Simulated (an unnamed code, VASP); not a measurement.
## CSeO in two plane-wave programs

One calculation is typed for both programs; each brings its own data sets. How far apart do they land? The cell is generated by rule, not measured, and may not be a known phase. The cell is taken from a series of runs on this material, whose earlier steps may have relaxed, scaled, displaced or heated it; both programs get it as it stands.

Main program and level: unnamed code; plane waves, with VASP 6.6.1 beside it; PBEsol.

The structure was built from a prototype and need not be the compound's stable phase.

### 1. The structure

It takes space group R3m (No. 160, trigonal). Conventional cell: a = 6.670 Å, b = 6.670 Å, c = 6.025 Å, α = 90.00°, β = 90.00°, γ = 120.00°. Nearest to C lie 1 O at 1.16 Å and 1 Se at 1.71 Å. Nearest to Se lie 1 C at 1.71 Å. Nearest to O lie 1 C at 1.16 Å. Farther neighbours and most contacts between anions are not listed.

### 2. The unnamed code: zone-centre phonons, PBEsol

Unnamed-code runs on norm-conserving files, of PseudoDojo where its log says so.

Second derivatives magnify differences that forces hide, and they need a tight electronic threshold.

input.yaml

```yaml
crystal:
  lattice:
    - [3.3348914292, 1.9254004644, 2.0083679804]
    - [-3.3348914292, 1.9254004644, 2.0083679804]
    - [0.0, -3.8508009288, 2.0083679804]
  atoms:
    - { symbol: C, position: [0.8068918496, 0.8068918496, 0.8068918496] }
    - { symbol: Se, position: [0.5231643836, 0.5231643836, 0.5231643836] }
    - { symbol: O, position: [1.0001437669, 1.0001437669, 1.0001437669] }
kpoints:
  mp_grid: { grid: [6, 6, 6] }
hamiltonian:
  xc: pbesol
  pseudopotentials: { kind: nc }
scf:
  occupations: { method: fixed }
output:
  eigenvalues: true
phonons:
  method: dfpt
  dielectric: true
  rigid_motions: translations
  raman: true
```

On the command line:

```console
$ dft run input.yaml --threads 4 --pin off --max-ram 7168MiB --backend cpu --events-out ev --progress --plain --runs-dir out
```

Numbers of over 12 decimals in the logs are rounded to 6 here.

The program printed:

```text
Engine: dft, aarch64-unknown-linux-gnu
Pseudopotentials: kind: nc
Pseudopotential: C, nc, valence charge 4, recommended cutoff 1115.666836 eV (normal), C.nc.paw (PseudoDojo's, or run here from an input of PseudoDojo's: the run reads no file of this project's for it)
Pseudopotential: Se, nc, valence charge 16, recommended cutoff 1170.089609 eV (normal), Se.nc.paw (PseudoDojo's, or run here from an input of PseudoDojo's: the run reads no file of this project's for it)
Pseudopotential: O, nc, valence charge 6, recommended cutoff 1142.878222 eV (normal), O.nc.paw (PseudoDojo's, or run here from an input of PseudoDojo's: the run reads no file of this project's for it)
Functional definition: PBEsol
  exchange = pbesol_x
  correlation = pbesol_c
Crystal: 3 atoms, lattice volume = 77.374 Å³
Basis set: ecut = 1170.089609 eV, 6989 PW (Γ), exchange–correlation on 100×100×100 points (8 copies of the dense FFT grid, shifted against one another)
Bands: 17, of which v1, the nominal top of the filled ones, is band 13 counted from 1 (12 counted from 0)
Symmetry: 6 space group operations
k-points: 68 of 216 (irreducible under 2 space group operations, time reversal used)
Non-local potential: C, projectors of the file, l = 0: 2, l = 1: 2
Non-local potential: Se, projectors of the file, l = 0: 2, l = 1: 2, l = 2: 2
Non-local potential: O, projectors of the file, l = 0: 2, l = 1: 2, l = 2: 1
Initial density: superposition of atomic densities (chi_scale 0.1, normalization cell, long waves kept (reshape's long-wave potential 0.08 eV rms))
Initial wavefunctions: pseudopotential atomic-orbital guess
Functional: x = pbesol(κ = 0.804, μ = 0.123457), c = pbesol(β = 0.046)
SCF iter   1: F=—  HF=-3907.081903 eV  |F-HF|=—  |Δ(HF+E_count)|=         —  Δρ=6.20e-2  dr2=3.01e0  ethr=3.10e-3  ⟨swp⟩=5.0  Hψ=5787  notcnv=0  defer=136
preconditioner: auto → none  [insulator: Δε(μ)=4.659 eV  Ē_g=11.083 eV  n_scr=12 (ndim 8)  ℏωp=15.8 eV  f_vac=0.210  ε∞_Penn≈3.0]
SCF iter   2: F=—  HF=-3906.500120 eV  |F-HF|=—  |Δ(HF+E_count)|=   5.82e-1  Δρ=4.99e-2  dr2=1.70e0  ethr=3.10e-3  ⟨swp⟩=4.5  Hψ=3189  notcnv=0  defer=136
SCF iter   3: F=—  HF=-3906.142728 eV  |F-HF|=—  |Δ(HF+E_count)|=   3.57e-1  Δρ=1.89e-2  dr2=1.67e-1  ethr=3.10e-3  ⟨swp⟩=3.0  Hψ=2539  notcnv=0  defer=126
SCF iter   4: F=—  HF=-3906.106357 eV  |F-HF|=—  |Δ(HF+E_count)|=   3.64e-2  Δρ=6.91e-3  dr2=1.68e-2  ethr=6.42e-4  ⟨swp⟩=2.9  Hψ=1911  notcnv=0  defer=136
SCF iter   5: F=—  HF=-3906.104179 eV  |F-HF|=—  |Δ(HF+E_count)|=   2.18e-3  Δρ=2.60e-3  dr2=5.18e-3  ethr=6.46e-5  ⟨swp⟩=3.0  Hψ=1972  notcnv=0  defer=136
SCF iter   6: F=—  HF=-3906.103196 eV  |F-HF|=—  |Δ(HF+E_count)|=   9.83e-4  Δρ=5.36e-4  dr2=6.24e-5  ethr=1.99e-5  ⟨swp⟩=3.9  Hψ=1824  notcnv=0  defer=136
SCF iter   7: F=—  HF=-3906.103189 eV  |F-HF|=—  |Δ(HF+E_count)|=   6.97e-6  Δρ=1.40e-4  dr2=5.20e-6  ethr=2.40e-7  ⟨swp⟩=2.3  Hψ=2071  notcnv=0  defer=136
SCF iter   8: F=—  HF=-3906.103195 eV  |F-HF|=—  |Δ(HF+E_count)|=   5.64e-6  Δρ=1.67e-5  dr2=1.10e-7  ethr=2.00e-8  ⟨swp⟩=2.3  Hψ=1618  notcnv=0  defer=135
SCF iter   9: F=—  HF=-3906.103347 eV  |F-HF|=—  |Δ(HF+E_count)|=   1.52e-4  Δρ=2.63e-6  dr2=2.69e-9  ethr=4.22e-10  ⟨swp⟩=2.3  Hψ=1765  notcnv=0  defer=121
SCF iter  10: F=-3906.103347 eV  HF=-3906.103347 eV  |F-HF|=1.50e-11  |Δ(HF+E_count)|=   1.08e-9  Δρ=4.87e-7  dr2=8.98e-11  ethr=1.00e-12  ⟨swp⟩=10.3  Hψ=9492  notcnv=0
SCF 1 converged in 10 iterations: F = -3906.103347 eV  dr2 = 8.98e-11
NSCF: frozen V_eff on 2 k-points
DFPT response loops at Γ: preconditioner auto → none (the input reference at scf.mixing.eps_inf says where Resta's filter doesn't serve); β = 0.50; Broyden in place of MSR1
── the response to a field inside a basis, on 8×8×8 k-points: an SCF that follows is theirs, and a resumed run solves both again ──
Bands: 14, of which v1, the nominal top of the filled ones, is band 13 counted from 1 (12 counted from 0)
k-points: 60 of 512 (time reversal used)
Initial density: handed on by an earlier stage of this run
Initial wavefunctions: pseudopotential atomic-orbital guess (no wavefunctions were taken with the density)
Eigensolver: Dense (60 Hₖ)
SCF iter   1: F=—  HF=-3906.098271 eV  |F-HF|=—  |Δ(HF+E_count)|=         —  Δρ=8.96e-5  dr2=5.24e-7  ethr=1.00e-1
preconditioner: auto → none  [insulator: Δε(μ)=4.087 eV  Ē_g=9.521 eV  n_scr=12 (ndim 8)  ℏωp=15.8 eV  f_vac=0.266  ε∞_Penn≈3.8]
SCF iter   2: F=—  HF=-3906.098273 eV  |F-HF|=—  |Δ(HF+E_count)|=   1.52e-6  Δρ=4.52e-5  dr2=1.35e-7  ethr=2.01e-9
SCF iter   3: F=—  HF=-3906.098273 eV  |F-HF|=—  |Δ(HF+E_count)|=   5.59e-7  Δρ=8.00e-6  dr2=9.71e-8  ethr=5.21e-10
SCF iter   4: F=—  HF=-3906.098273 eV  |F-HF|=—  |Δ(HF+E_count)|=   2.11e-8  Δρ=1.44e-6  dr2=4.93e-10  ethr=3.74e-10
SCF iter   5: F=—  HF=-3906.098273 eV  |F-HF|=—  |Δ(HF+E_count)|=  2.38e-10  Δρ=9.60e-7  dr2=6.12e-10  ethr=1.90e-12
SCF iter   6: F=-3906.098273 eV  HF=-3906.098273 eV  |F-HF|=3.64e-12  |Δ(HF+E_count)|=  1.15e-10  Δρ=1.30e-7  dr2=4.36e-12  ethr=1.90e-12
SCF 1 converged in 6 iterations: F = -3906.098273 eV  dr2 = 4.36e-12
DFPT response loops at Γ: mixed as the last ones told, above
DFPT response loops at Γ: mixed as the last ones told, above
DFPT response loops at Γ: mixed as the last ones told, above
SCF converged after 10 iterations
Free energy (F): -3906.103347 eV
Harris-Foulkes:  -3906.103347 eV  (|F-HF|=1.50e-11)
Internal energy: -3906.103347 eV  (E = F + TS)
E sigma→0 (E₀):  -3906.103347 eV
Fermi energy:    0.294002 eV
--- Per-component energies (eV) ---
  E_band       = -571.226059
  E_kinetic    = 2536.856165
  E_local      = -3948.970996  (includes V_loc(G=0)·N_el)
  E_nonlocal   = -1505.223653
  E_hartree    = 1495.172547
  E_xc         = -817.557460
  E_vxc        = -644.232842  (∫ρ·V_xc dr)
  E_ewald      = -1666.379950
  E_smearing   = -0.000000  (= −TS)
  E_closure    = -0.000000  (closes the sum)
  Σ components = -3906.103347   (vs F -3906.103347, Δ=0.00e0)
--- Band table (eV; the first three rows and the last of 68) ---
  k-point 0: bands = [... 9 lower, -4.6034, -4.1062, 0.1804, 0.1804, 4.4033, 4.4033, 4.9481, 7.8066]
  k-point 1: bands = [... 9 lower, -4.6056, -4.2640, 0.0015, 0.2082, 4.4641, 4.5355, 5.4719, 7.8137]
  k-point 2: bands = [... 9 lower, -4.6100, -4.5440, -0.2955, 0.2650, 4.5903, 4.8813, 6.5423, 7.8659]
  k-point 67: bands = [... 9 lower, -4.8783, -4.8206, -0.5342, -0.5342, 5.2658, 5.2658, 6.6212, 8.9907]
--- Phonons (Γ-DFPT): 6 representative perturbations + reference, on 68 of 216 k-points (Σ response iterations 20) ---
  k mesh reduced under 2 symmetry operations, with k and −k counted as one. Each operation leaves every solved perturbation unchanged. A smaller set is not considered because the run solves the response to a homogeneous field
  ASR residual: 6.080e-4 → 0.000e0 eV/Å²; symmetrization residual: 6.004e-5 eV/Å²
  ASR residual per site (eV/Å²): 4.08e-4 6.08e-4 2.26e-4
  Γ frequencies (cm⁻¹): 0.00 0.00 0.00 61.59 61.59 449.39 449.39 656.70 1986.70
  ε∞ (high-frequency dielectric tensor):
        2.155057     0.000000     0.000000
        0.000000     2.155057     0.000000
        0.000000    -0.000000     3.291394
  ε⁰ (static dielectric tensor: ions relaxed, cell fixed):
        2.321652    -0.000000    -0.000000
       -0.000000     2.321652    -0.000000
       -0.000000    -0.000000     3.522973
  ε⁰ − ε∞ (ionic part):
        0.166595    -0.000000    -0.000000
       -0.000000     0.166595    -0.000000
       -0.000000    -0.000000     0.231578
  softest optical mode at Γ: 61.59 cm⁻¹; the repairs (sum rule, projections) moved no ω² at Γ by more than (4.63 cm⁻¹)²
  Born effective charges Z* (e; rows j = field, columns β = displacement):
    site 0:
         0.02007    0.00000    0.00000
         0.00000    0.02007   -0.00000
         0.00000    0.00000    3.39175
    site 1:
         0.11345    0.00000    0.00000
         0.00000    0.11345    0.00000
         0.00000   -0.00000   -0.67086
    site 2:
        -0.13352    0.00000    0.00000
         0.00000   -0.13352   -0.00000
         0.00000    0.00000   -2.72089
  Z* charge neutrality: 6.062e-5 e pre-enforcement
  k-mesh period / interband length: 26.1 Å / 1.29 Å = 20.26 at k = (0.0000, 0.0000, 0.0000), direct gap 4.223 eV — 14 or more, which is no proof of convergence
  Raman tensors (in the event stream and the table raman_tensors.tsv): an entry may err by 1.4e-2 Å², one of the second-order susceptibility by 2.6e-3 pm/V (basis, points and sum rule); their sum over the sites missed zero by 1.769e-4 Å² ahead of its enforcement
  optical modes at Γ without the LO–TO term, one row a degenerate level:
      ω (cm⁻¹)  modes    IR ((D/Å)²/amu)  static Raman (Å⁴/amu)  depolarisation
         61.59      2             0.0456                25.3238           0.750
        449.39      2             0.0149                24.9232           0.750
        656.70      1             0.0313               183.8781           0.070
       1986.70      1            32.8726               159.4507           0.748
  optical modes at Γ + LO–TO along q̂ = [1.0000, 0.0000, 0.0000]:
      ω (cm⁻¹)  modes    IR ((D/Å)²/amu)  static Raman (Å⁴/amu)  depolarisation
         61.59      1             0.0228                12.6619           0.750
         63.91      1             0.0228                13.0741           0.750
        449.39      1             0.0075                12.4616           0.750
        449.49      1             0.0075                12.3742           0.750
        656.70      1             0.0313               183.8781           0.070
       1986.70      1            32.8726               159.4507           0.748
  optical modes at Γ + LO–TO along q̂ = [0.0000, 1.0000, 0.0000]:
      ω (cm⁻¹)  modes    IR ((D/Å)²/amu)  static Raman (Å⁴/amu)  depolarisation
         61.59      1             0.0228                12.6619           0.750
         63.91      1             0.0228                13.0741           0.750
        449.39      1             0.0075                12.4616           0.750
        449.49      1             0.0075                12.3742           0.750
        656.70      1             0.0313               183.8781           0.070
       1986.70      1            32.8726               159.4507           0.748
  optical modes at Γ + LO–TO along q̂ = [0.0000, 0.0000, 1.0000]:
      ω (cm⁻¹)  modes    IR ((D/Å)²/amu)  static Raman (Å⁴/amu)  depolarisation
         61.59      2             0.0456                25.3238           0.750
        449.39      2             0.0149                24.9232           0.750
        656.89      1             0.0269               183.0283           0.071
       2054.83      1            32.8770               151.0683           0.736
```

The job ended after 4.5 min (4 threads of Arm Neoverse V2, shared host).

(Continued in part 2 of 3.)

[Lines on the potential files, build, host, timing and source positions are cut from VASP's logs without a mark.]

[Logs are printed without paths, hosts, clocks, repeated set-up lines and the standing remarks that a program may print on its own settings, such as how far it seeks lower states.]

[Hosts, paths, dates, database ids (printed as entryN), source tags and the programs' standing remarks are cut or masked in the printed files.]

[VASP runs that did not converge can be left out without a line of their own.]
